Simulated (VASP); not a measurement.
Level of theory: PBEsol GGA, VASP's PBE PAW potentials (set 64) (plane waves; VASP).

VASP ran on this input.

### INCAR
```
ALGO  =  Normal
EDIFF  =  1E-6
EDIFFG  =  -0.01
ENCUT  =  400
GGA  =  PS
IBRION  =  2
ISIF  =  3
ISMEAR  =  1
ISPIN  =  2
LASPH  =  T
LCHARG  =  F
LMAXMIX  =  4
LORBIT  =  10
LREAL  =  F
LWAVE  =  F
MAGMOM  =  4.0
NELM  =  100
NSW  =  60
PREC  =  Accurate
SIGMA  =  0.1
SYSTEM  =  Fe
```

**KPOINTS**
```
Automatic mesh
0
Gamma
16 16 16
0 0 0
```

**POSCAR**
```
Fe
1
    0.0000000000     1.8113300000     1.8113300000
    1.8113300000     0.0000000000     1.8113300000
    1.8113300000     1.8113300000     0.0000000000
Fe
1
Direct
  0.0000000000   0.0000000000   0.0000000000
```

POTCAR, in this order: Fe (PBE.64 set). Program: vasp_std.

Energy and stress use the plane-wave basis of the starting cell.

Predict the energy per atom (σ→0), cell moment, volume per atom, band gap (on the k-mesh).

- energy per atom (σ→0) = -8.859 eV/atom
- cell moment = 0.00 μB
- band gap (on the k-mesh) = none (metal, semimetal or under 0.01 eV)
- volume per atom = 9.84 Å^3/atom

OSZICAR:
```
...
   6 F= -.88590709E+01 E0= -.88592216E+01  d E =-.141368E+00  mag=    -0.0000
       N       E                     dE             d eps       ncg     rms          rms(c)
DAV:   1    -0.886020140745E+01   -0.11304E-02   -0.23383E-02  6252   0.261E+00    0.265E-01
DAV:   2    -0.885928739067E+01    0.91402E-03   -0.83497E-03  6348   0.133E+00    0.515E-02
DAV:   3    -0.885920453689E+01    0.82854E-04   -0.35960E-04  6344   0.306E-01    0.285E-02
DAV:   4    -0.885918554675E+01    0.18990E-04   -0.25363E-05  6346   0.407E-02    0.357E-03
DAV:   5    -0.885918532678E+01    0.21997E-06   -0.15613E-07  3286   0.500E-03
   7 F= -.88591853E+01 E0= -.88593341E+01  d E =-.141482E+00  mag=    -0.0000
```

The structure comes from a measured Fe entry (Fm-3m) of the Crystallography Open Database, whose conditions weren't checked. This run relaxes it. Symmetry was kept, so distortions that lower it aren't found. This is fcc iron, not the ferromagnetic bcc ground state. The run started from a ferromagnetic moment and ended non-magnetic; the one-atom cell can't hold antiferromagnetic order, which wasn't tried and may lie lower.
